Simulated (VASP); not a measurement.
OSZICAR of a VASP run on SbPt (space group P6_3/mmc):

### OSZICAR
```
       N       E                     dE             d eps       ncg     rms          rms(c)
DAV:   1     0.118155953987E+03    0.11816E+03   -0.90411E+03   388   0.859E+02
DAV:   2    -0.197585641625E+02   -0.13791E+03   -0.13276E+03   458   0.205E+02
DAV:   3    -0.253411387137E+02   -0.55826E+01   -0.54010E+01   476   0.439E+01
DAV:   4    -0.254243577097E+02   -0.83219E-01   -0.82981E-01   441   0.530E+00
DAV:   5    -0.254260966266E+02   -0.17389E-02   -0.17385E-02   440   0.754E-01    0.126E+01
DAV:   6    -0.249115653782E+02    0.51453E+00   -0.24353E+00   418   0.127E+01    0.615E+00
DAV:   7    -0.248093830764E+02    0.10218E+00   -0.28058E-01   409   0.416E+00    0.342E+00
DAV:   8    -0.247796098787E+02    0.29773E-01   -0.85751E-02   413   0.223E+00    0.330E-01
DAV:   9    -0.247791877686E+02    0.42211E-03   -0.30676E-03   464   0.361E-01    0.212E-01
DAV:  10    -0.247790729185E+02    0.11485E-03   -0.85353E-04   416   0.195E-01    0.294E-02
DAV:  11    -0.247790716908E+02    0.12277E-05   -0.40195E-05   447   0.480E-02    0.185E-02
DAV:  12    -0.247790730609E+02   -0.13701E-05   -0.38980E-06   413   0.135E-02    0.769E-03
DAV:  13    -0.247790722938E+02    0.76711E-06   -0.52612E-07   232   0.466E-03
   1 F= -.24779072E+02 E0= -.24750802E+02  d E =-.565415E-01
```

Question: Which electronic solver shows in the log?

Answer: It is blocked Davidson (ALGO = Normal, or the opening steps of other solvers). The INCAR had ALGO = Normal.

Question: Can the final energy be trusted as converged?

Answer: The run converged. It stopped with EDIFF = 1E-6, NELM = 100 (PBEsol GGA, plane waves, VASP's PBE PAW potentials (set 64)).

The structure comes from a measured SbPt entry of the Crystallography Open Database, whose conditions weren't checked. The cell was scaled from that entry's and not relaxed at this level; it is stretched, with a pressure of about -4 GPa. The k-mesh is coarse (spacing up to 0.38 per Å, 2π included), so the numbers may not be converged in it.
